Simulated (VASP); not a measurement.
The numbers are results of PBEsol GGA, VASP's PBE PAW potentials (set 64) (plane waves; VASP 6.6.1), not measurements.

VASP ran on this input.

File POSCAR:
```
MoN
1
    0.0000000000     2.1469763124     2.1469763124
    2.1469763124     0.0000000000     2.1469763124
    2.1469763124     2.1469763124     0.0000000000
N Mo
1 1
Direct
  0.0000000000   0.0000000000   0.0000000000
  0.5000000000   0.5000000000   0.5000000000
```

### INCAR
```
GGA  =  PS
SYSTEM  =  MoN
ALGO  =  Normal   ! blocked Davidson
PREC  =  Accurate
NEDOS  =  601
ISIF  =  2   ! forces and stress, cell fixed
LASPH  =  .TRUE.   ! aspherical one-centre terms
ISMEAR  =  -5   ! tetrahedra, Bloechl
LMAXMIX  =  4   ! l cut-off of mixed one-centre charges
EDIFF  =  1E-7   ! SCF stop (eV)
LWAVE  =  .FALSE.
LORBIT  =  11
ENCUT  =  520
LCHARG  =  .TRUE.
NELM  =  100   ! most electronic steps
LREAL  =  .FALSE.
```

### KPOINTS
```
Automatic
0
G
  16 16 16
0 0 0
```

POTCAR, in this order: N Mo_sv (PBE.64 set). Program: vasp_std.

Output

**OSZICAR**
```
       N       E                     dE             d eps       ncg     rms          rms(c)
DAV:   1     0.147967098523E+03    0.14797E+03   -0.12019E+04  3770   0.151E+03
DAV:   2    -0.191606451224E+02   -0.16713E+03   -0.16391E+03  4465   0.421E+02
DAV:   3    -0.238795425492E+02   -0.47189E+01   -0.46421E+01  4435   0.679E+01
DAV:   4    -0.239235293929E+02   -0.43987E-01   -0.43856E-01  4230   0.605E+00
DAV:   5    -0.239238830516E+02   -0.35366E-03   -0.35307E-03  4259   0.455E-01    0.332E+01
DAV:   6    -0.211008247840E+02    0.28231E+01   -0.17387E+01  4210   0.389E+01    0.921E+00
DAV:   7    -0.208314040071E+02    0.26942E+00   -0.16156E+00  4110   0.118E+01    0.883E+00
DAV:   8    -0.207962035902E+02    0.35200E-01   -0.20472E-01  4245   0.469E+00    0.152E+00
DAV:   9    -0.207919257281E+02    0.42779E-02   -0.89490E-03  4045   0.115E+00    0.369E-01
DAV:  10    -0.207913376659E+02    0.58806E-03   -0.40544E-03  4295   0.702E-01    0.133E-01
DAV:  11    -0.207913325703E+02    0.50955E-05   -0.25183E-04  4175   0.184E-01    0.937E-02
DAV:  12    -0.207913227938E+02    0.97765E-05   -0.50807E-05  4155   0.759E-02    0.894E-03
DAV:  13    -0.207913236137E+02   -0.81988E-06   -0.12092E-06  4533   0.113E-02    0.209E-03
DAV:  14    -0.207913233054E+02    0.30824E-06   -0.58287E-08  2030   0.280E-03    0.241E-04
DAV:  15    -0.207913233891E+02   -0.83636E-07   -0.38497E-09  1920   0.781E-04
   1 F= -.20791323E+02 E0= -.20791323E+02  d E =0.000000E+00
```

OUTCAR:
```
------------------------ aborting loop because EDIFF is reached ----------------------------------------
  FORCE on cell =-STRESS in cart. coord.  units (eV):
  Direction    XX          YY          ZZ          XY          YZ          ZX
  --------------------------------------------------------------------------------------
  Total        0.0152043      0.0152043      0.0152043      0.0000000     -0.0000000      0.0000000
  in kB        1.2307348      1.2307348      1.2307348      0.0000000     -0.0000000      0.0000000
  external PRESSURE =       1.2307348 kB  Pullay stress =       0.0000000 kB
  volume of cell :       19.79
      direct lattice vectors                 reciprocal lattice vectors
     0.000000000  2.146976312  2.146976312    -0.232885662  0.232885662  0.232885662
     2.146976312  0.000000000  2.146976312     0.232885662 -0.232885662  0.232885662
     2.146976312  2.146976312  0.000000000     0.232885662  0.232885662 -0.232885662
  FREE ENERGIE OF THE ION-ELECTRON SYSTEM (eV)
  ---------------------------------------------------
  free  energy   TOTEN  =       -20.7913233891 eV

  energy  without entropy=      -20.7913233891  energy(sigma->0) =      -20.79132339

 total charge

# of ion       s       p       d       tot
------------------------------------------
    1        1.230   2.500   0.000   3.731
    2        2.265   6.216   4.012  12.493
--------------------------------------------------
tot          3.496   8.716   4.012  16.224
```
(Selected blocks of OUTCAR.)

For a metal the tetrahedron method with Blöchl corrections gives inexact stress and forces.

The structure was generated: MoN was put into the rocksalt type (Fm-3m), which need not be its known phase. It was relaxed first, which changed the volume by +12 %. The electron count is odd and the run is not spin-polarised, which forces a metal. VASP warned that the highest band is occupied, so more bands are needed.
